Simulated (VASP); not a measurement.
# SbAs (anti NiAs type) (P6_3/mmc) in VASP: further runs

SbAs (anti NiAs type) is run at these levels: PBEsol; tasks: relaxation of cell and atoms.

Everything below comes from runs of VASP 6.6.1. Logs are shortened: lines on timing, memory, paths and dates and some standing lists are left out, and cuts for length are marked.

### 1 The cell of the first run

Symmetry: P6_3/mmc, No. 194, hexagonal system. The conventional cell has a = 3.901 Å, b = 3.901 Å, c = 6.047 Å, α = 90.00°, β = 90.00°, γ = 120.00°. As (site symmetry -3m) has 6 Sb at 2.71 Å and 2 As at 3.02 Å within 3.6 Å. Sb (site symmetry -6m2) has 6 As at 2.71 Å within 3.6 Å.

### 2 Relaxation of cell and atoms, PBEsol, target pressure 21 GPa, at which the enthalpy is minimised

INCAR

```
SYSTEM = SbAs
ALGO = Normal ; EDIFF = 1E-6
EDIFFG = -0.005 ; ENCUT = 600
GGA = PS ; IBRION = 2
ISIF = 3 ; ISMEAR = -1
LASPH = .True. ; LCHARG = .False.
LREAL = .False. ; LWAVE = .False.
NELM = 80 ; NSW = 60
PREC = Accurate ; PSTRESS = 210.0
SIGMA = 0.05
```

KPOINTS

```
k-points
0
Gamma
  10 10 6
  0 0 0
```

POSCAR

```
SbAs
1.0
    3.9012552053      0.0000000000      0.0000000000
   -1.9506276027      3.3785861145      0.0000000000
    0.0000000000      0.0000000000      6.0469455683
As Sb
2 2
Direct
    0.0000000000      0.0000000000      0.0000000000
    0.0000000000      0.0000000000      0.5000000000
    0.3333333333      0.6666666667      0.2500000000
    0.6666666667      0.3333333333      0.7500000000
```

Potentials or basis: VASP PAW PBE potentials, release 64 (As, Sb).

Command:

```console
cat potpaw_PBE.64/As/POTCAR potpaw_PBE.64/Sb/POTCAR > POTCAR
mpirun -np 1 vasp_std > vasp.out
```

OUTCAR:

```text
SYSTEM = SbAs
   EDIFF = 1E-6
   EDIFFG = -0.005
   ENCUT = 600
   GGA = PS
   IBRION = 2
   ISIF = 3
   ISMEAR = -1
   LASPH = .True.
   LREAL = .False.
   NELM = 80
   NSW = 60
   PREC = Accurate
   PSTRESS = 210.0

 ion  position               nearest neighbor table
   1  0.000  0.000  0.000-   3 2.71   4 2.71   4 2.71   3 2.71   4 2.71   3 2.71
   2  0.000  0.000  0.500-   3 2.71   4 2.71   4 2.71   3 2.71   4 2.71   3 2.71
   3  0.333  0.667  0.250-   1 2.71   2 2.71   1 2.71   2 2.71   1 2.71   2 2.71   4 3.77   4 3.77
                             4 3.77   4 3.77   4 3.77   4 3.77
   4  0.667  0.333  0.750-   1 2.71   2 2.71   1 2.71   2 2.71   1 2.71   2 2.71   3 3.77   3 3.77
                             3 3.77   3 3.77   3 3.77   3 3.77

  LATTYP: Found a hexagonal cell.
 ALAT       =     3.9012552053
 C/A-ratio  =     1.5500000000

  Lattice vectors:

 A1 = (   3.9012552053,   0.0000000000,   0.0000000000)
 A2 = (  -1.9506276027,   3.3785861145,   0.0000000000)
 A3 = (   0.0000000000,   0.0000000000,   6.0469455683)

Analysis of symmetry for initial positions (statically):
=====================================================================
 Subroutine PRICEL returns:
 Original cell was already a primitive cell.

 Routine SETGRP: Setting up the symmetry group for a
 hexagonal supercell.

 Subroutine GETGRP returns: Found 24 space group operations
 (whereof 12 operations were pure point group operations)
 out of a pool of 24 trial point group operations.

The static configuration has the point symmetry D_3d.
 The point group associated with its full space group is D_6h.

Analysis of symmetry for dynamics (positions and initial velocities):
=====================================================================
 Subroutine PRICEL returns:
 Original cell was already a primitive cell.

 Routine SETGRP: Setting up the symmetry group for a
 hexagonal supercell.

 Subroutine GETGRP returns: Found 24 space group operations
 (whereof 12 operations were pure point group operations)
 out of a pool of 24 trial point group operations.

The dynamic configuration has the point symmetry D_3d.
 The point group associated with its full space group is D_6h.

 Subroutine INISYM returns: Found 24 space group operations
 (whereof 12 operations are pure point group operations),
 and found     1 'primitive' translations

----------------------------------------------------------------------------------------

                                     Primitive cell

  volume of cell :      79.7031

  direct lattice vectors                    reciprocal lattice vectors
     3.901255205  0.000000000  0.000000000     0.256327758  0.147990900  0.000000000
    -1.950627603  3.378586115  0.000000000     0.000000000  0.295981800  0.000000000
     0.000000000  0.000000000  6.046945568     0.000000000  0.000000000  0.165372747

  length of vectors
     3.901255205  3.901255205  6.046945568     0.295981800  0.295981800  0.165372747

  position of ions in fractional coordinates (direct lattice)
     0.000000000  0.000000000  0.000000000
     0.000000000  0.000000000  0.500000000
     0.333333333  0.666666667  0.250000000
     0.666666667  0.333333333  0.750000000

  ion indices of the primitive-cell ions
   primitive index   ion index
                 1           1
                 2           2
                 3           3
                 4           4

----------------------------------------------------------------------------------------

 KPOINTS: k-points

Automatic generation of k-mesh.
 Grid dimensions read from file:
 generate k-points for:   10   10    6

 Generating k-lattice:

  Cartesian coordinates                     Fractional coordinates (reciprocal lattice)
     0.025632776  0.014799090  0.000000000     0.100000000  0.000000000  0.000000000
     0.000000000  0.029598180  0.000000000     0.000000000  0.100000000  0.000000000
     0.000000000  0.000000000  0.027562125     0.000000000  0.000000000  0.166666667

  Length of vectors
     0.029598180  0.029598180  0.027562125

  Shift w.r.t. Gamma in fractional coordinates (k-lattice)
     0.000000000  0.000000000  0.000000000

 Subroutine IBZKPT returns following result:
 ===========================================

 Found     56 irreducible k-points:

 Following reciprocal coordinates:
            Coordinates               Weight
  0.000000  0.000000  0.000000      1.000000
  0.100000  0.000000  0.000000      6.000000
  0.200000  0.000000  0.000000      6.000000
  0.300000 -0.000000  0.000000      6.000000
  0.400000 -0.000000  0.000000      6.000000
  0.500000 -0.000000  0.000000      3.000000
[... 16 lines left out ...]
  0.300000  0.100000  0.166667     24.000000
  0.400000  0.100000  0.166667     24.000000
 [... further k-points ...]
   k-points           NKPTS =     56   k-points in BZ     NKDIM =     56   number of bands    NBANDS=     14
   number of dos      NEDOS =    301   number of ions     NIONS =      4
   total plane-waves  NPLWV =  49152
   dimension x,y,z NGX =    32 NGY =   32 NGZ =   48
   dimension x,y,z NGXF=    64 NGYF=   64 NGZF=   96
   ions per type =               2   2
   NGX,Y,Z   is equivalent  to a cutoff of  13.64, 13.64, 13.20 a.u.
   NGXF,Y,Z  is equivalent  to a cutoff of  27.27, 27.27, 26.39 a.u.
 SYSTEM =  SbAs
   PREC   = accura    normal or accurate (medium, high low for compatibility)
   ISTART =      0    job   : 0-new  1-cont  2-samecut
   ICHARG =      2    charge: 1-file 2-atom 10-const
   ISPIN  =      1    spin polarized calculation?
   LNONCOLLINEAR =      F non collinear calculations
   LSORBIT =      F    spin-orbit coupling
   LASPH  =      T    aspherical Exc in radial PAW
   ENCUT  =  600.0 eV  44.10 Ry    6.64 a.u.   7.79  7.79 12.08*2*pi/ulx,y,z
   NELM   =     80;   NELMIN=  2; NELMDL= -5     # of ELM steps
   EDIFF  = 0.1E-05   stopping-criterion for ELM
   LREAL  =      F    real-space projection
   EDIFFG = -.5E-02   stopping-criterion for IOM
   NSW    =     60    number of steps for IOM
   IBRION =      2    ionic relax: 0-MD 1-quasi-New 2-CG
   NFREE  =      1    steps in history (QN), initial steepest desc. (CG)
   ISIF   =      3    stress and relaxation
   ISYM   =      2    0-nonsym 1-usesym 2-fastsym
   POTIM  = 0.5000    time-step for ionic-motion
   TEBEG  =    0.0;   TEEND  =   0.0 temperature during run
   PSTRESS=  210.0 pullay stress
   NELECT =      20.0000    total number of electrons
   NUPDOWN=      -1.0000    fix difference up-down
   EMIN   =  10.00;   EMAX   =-10.00  energy-range for DOS
   EFERMI =   0.00;   METHOD = LEGACY
   ISMEAR =    -1;   SIGMA  =   0.05  broadening in eV -4-tet -1-fermi 0-gaus
   EFERMI_NEDOS =   21; number of points for ismear=-14 and -15
   IALGO  =     38    algorithm
   IMIX   =      4    mixing-type and parameters
     AMIX     =   0.40;   BMIX     =  1.00
     AMIX_MAG =   1.60;   BMIX_MAG =  1.00
  volume/ion in A,a.u.               =      19.93       134.47
  Fermi-wavevector in a.u.,A,eV,Ry     =   1.032586  1.951305 14.507001  1.066234
  Thomas-Fermi vector in A             =   2.166791
   LORBIT       =      0    0 simple, 1 ext, 2 COOP (PROOUT), +10 PAW based schemes
   GGA     = PS    functional components
   LHFCALC =     F    Hartree Fock is set to
   AEXX    =    0.0000 exact exchange contribution
   IVDW    =     0    specifies the selected vdW correction
   LEPSILON=     F    determine dielectric tensor
   LRPA    =     F    only Hartree local field effects (RPA)
 conjugate gradient relaxation of ions
 non-spin polarized calculation
  energy-cutoff  :      600.00
  volume of cell :       79.70
 maximum number of plane-waves:      2678
 NGX is ok and might be reduce to    32
   NGX = 15   NGY = 15   NGZ = 25

--------------------------------------- Ionic step        1  -------------------------------------------

 number of electron      20.0000000 magnetization

 Free energy of the ion-electron system (eV)
  ---------------------------------------------------
  ext. energy  EPLUGINS =         0.00000000
  ---------------------------------------------------
  free energy    TOTEN  =       -17.35060570 eV

  energy without entropy =      -17.33386736  energy(sigma->0) =      -17.34223653

------------------------ aborting loop because EDIFF is reached ----------------------------------------

  FORCE on cell =-STRESS in cart. coord.  units (eV):
  Direction    XX          YY          ZZ          XY          YZ          ZX
  --------------------------------------------------------------------------------------
  -------------------------------------------------------------------------------------
  Total       10.2207561     10.2207561     16.0566899     -0.0000000     -0.0000000      0.0000000
  in kB      205.4556990    205.4556990    322.7685331     -0.0000000     -0.0000000      0.0000000
  external PRESSURE =      34.5599770 kB  Pullay stress =     210.0000000 kB
[... 99 lines left out ...]
  FREE ENERGIE OF THE ION-ELECTRON SYSTEM (eV)
  ---------------------------------------------------
  free  energy   TOTEN  =       -18.3067036253 eV

  energy  without entropy=      -18.2957726902  energy(sigma->0) =      -18.30123816

  enthalpy is  TOTEN    =        -7.1246334743 eV   P V=       11.1820701510

[... ionic steps 4 to 14 ...]

--------------------------------------- Ionic step       15  -------------------------------------------

 number of electron      19.9999999 magnetization

------------------------ aborting loop because EDIFF is reached ----------------------------------------

  FORCE on cell =-STRESS in cart. coord.  units (eV):
  Direction    XX          YY          ZZ          XY          YZ          ZX
  --------------------------------------------------------------------------------------
  -------------------------------------------------------------------------------------
  Total       10.3087392     10.3087392     10.3199231     -0.0000000     -0.0000000     -0.0000000
  in kB      209.5711423    209.5711423    209.7985039     -0.0000000     -0.0000000     -0.0000000
  external PRESSURE =      -0.3530705 kB  Pullay stress =     210.0000000 kB
[... 65 lines left out ...]
  enthalpy is  TOTEN    =        -7.6354862194 eV   P V=       10.3299512993

--------------------------------------- Ionic step       17  -------------------------------------------

 number of electron      19.9999999 magnetization

 Free energy of the ion-electron system (eV)
  ---------------------------------------------------
  ext. energy  EPLUGINS =         0.00000000
  ---------------------------------------------------
  free energy    TOTEN  =       -17.96376183 eV

  energy without entropy =      -17.95290910  energy(sigma->0) =      -17.95833546

 E-fermi :   9.5815     XC(G=0): -11.1242

 val. band max:        9.5528766880   @ k =   0.0000   0.0000   0.5000
 cond. band min:       9.5831728392   @ k =   0.4000   0.1000   0.1667
 fundamental gap:      0.0302961511
 Fermi energy:         9.5815212911

 k-point     1 :       0.0000    0.0000    0.0000
  band No.  band energies     occupation
      1      -6.0884      2.00000
      2      -3.4683      2.00000
      3      -2.7032      2.00000
      4       5.2259      2.00000
      5       5.4335      2.00000
      6       8.3266      2.00000
      7       8.3266      2.00000
      8       9.9778      0.00072
      9       9.9778      0.00072
     10      10.6790      0.00000
     11      10.6790      0.00000
     12      12.0887      0.00000
     13      12.3587      0.00000
     14      12.8554      0.00000
[... 375 lines left out ...]
 k-point    24 :       0.4000    0.1000    0.1667
  band No.  band energies     occupation
      1      -3.2642      2.00000
      2      -1.7226      2.00000
      3      -0.8578      2.00000
      4       0.6599      2.00000
      5       2.5380      2.00000
      6       3.5674      2.00000
      7       5.3417      2.00000
      8       6.4736      2.00000
      9       7.3785      2.00000
     10       8.7642      2.00000
     11       9.5832      0.98349
     12      10.0594      0.00014
     13      12.4026      0.00000
     14      13.2795      0.00000

 [... further k-points ...]

------------------------ aborting loop because EDIFF is reached ----------------------------------------

  FORCE on cell =-STRESS in cart. coord.  units (eV):
  Direction    XX          YY          ZZ          XY          YZ          ZX
  --------------------------------------------------------------------------------------
  -------------------------------------------------------------------------------------
  Total       10.3122112     10.3122112     10.3200756     -0.0000000      0.0000000     -0.0000000
  in kB      209.6732913    209.6732913    209.8331935     -0.0000000      0.0000000     -0.0000000
  external PRESSURE =      -0.2734079 kB  Pullay stress =     210.0000000 kB
[... 19 lines left out ...]
  FREE ENERGIE OF THE ION-ELECTRON SYSTEM (eV)
  ---------------------------------------------------
  free  energy   TOTEN  =       -17.9637618290 eV

  energy  without entropy=      -17.9529090995  energy(sigma->0) =      -17.95833546

  enthalpy is  TOTEN    =        -7.6354823171 eV   P V=       10.3282795119

 reached required accuracy - stopping structural energy minimisation
```

It took 4.4 min on 1 thread of Intel Xeon Platinum 8488C (Sapphire Rapids), shared host; peak memory 0.28 GiB.

Results:

```
Free energy                                                : -17.9638 eV
Relaxed volume                                             : 19.70 Å³/atom
Relaxed cell                                               : a = 3.575 Å, b = 3.575 Å, c = 7.120 Å, α = 90.00°, β = 90.00°, γ = 120.00°
Space group after relaxing (to 0.1 Å)                      : P6_3/mmc (No. 194)
Energy change on relaxing (the run minimises the enthalpy) : -153.3 meV/atom
Ionic steps                                                : 17
Pressure after relaxing                                    : 21.0 GPa
Band gap on the k mesh                                     : zero (bands 10 and 11 overlap by 2.34 eV)
```

The path:
| step | energy change (eV) | largest force (eV/Å) | pressure (GPa) | volume (Å³) |
| --- | --- | --- | --- | --- |
| 1 | 0.0000 | 0.0000 | 24.46 | 79.70 |
| 2 | -0.8640 | 0.0000 | 14.65 | 84.63 |
| 3 | -0.9561 | 0.0000 | 13.47 | 85.31 |
| 4 | -1.0368 | 0.0000 | 13.25 | 85.09 |
| 5 | -1.1400 | 0.0000 | 12.62 | 84.04 |
| 6 | -0.5860 | 0.0000 | 14.15 | 80.43 |
| 7 | -0.9672 | 0.0000 | 13.04 | 82.56 |
| 8 | -1.0984 | 0.0000 | 12.66 | 83.47 |
| 9 | -0.7146 | 0.0000 | 19.30 | 79.61 |
| 10 | -0.6115 | 0.0000 | 20.91 | 78.79 |
| 11 | -0.5994 | 0.0000 | 21.09 | 78.70 |
| 12 | -0.6049 | 0.0000 | 21.03 | 78.74 |
| 13 | -0.6202 | 0.0000 | 20.85 | 78.85 |
| 14 | -0.6177 | 0.0000 | 20.90 | 78.83 |
| 15 | -0.6147 | 0.0000 | 20.96 | 78.81 |
| 16 | -0.6148 | 0.0000 | 20.96 | 78.81 |
| 17 | -0.6132 | 0.0000 | 20.97 | 78.80 |

Final structure:
```xyz
4
Lattice="3.5748 0.0000 0.0000 -1.7874 3.0958 0.0000 0.0000 0.0000 7.1202" Properties=species:S:1:pos:R:3 pbc="T T T"
As    0.0000    0.0000    0.0000
As    0.0000    0.0000    3.5601
Sb    0.0000    2.0639    1.7800
Sb    1.7874    1.0319    5.3401
```

Caveat: the cell is relaxed towards a set pressure, so the run minimises the enthalpy, not the energy; a cell axis changed by over 15 % at a fixed basis, so the end point is rough; the PAW data sets were made with another functional, which shifts forces and pressure a little; spin-orbit coupling is left out, which moves the levels of the heavy elements.

[end of part 1 of 2]

The gap in the log of VASP goes by the Fermi energy; the results here count the filled bands.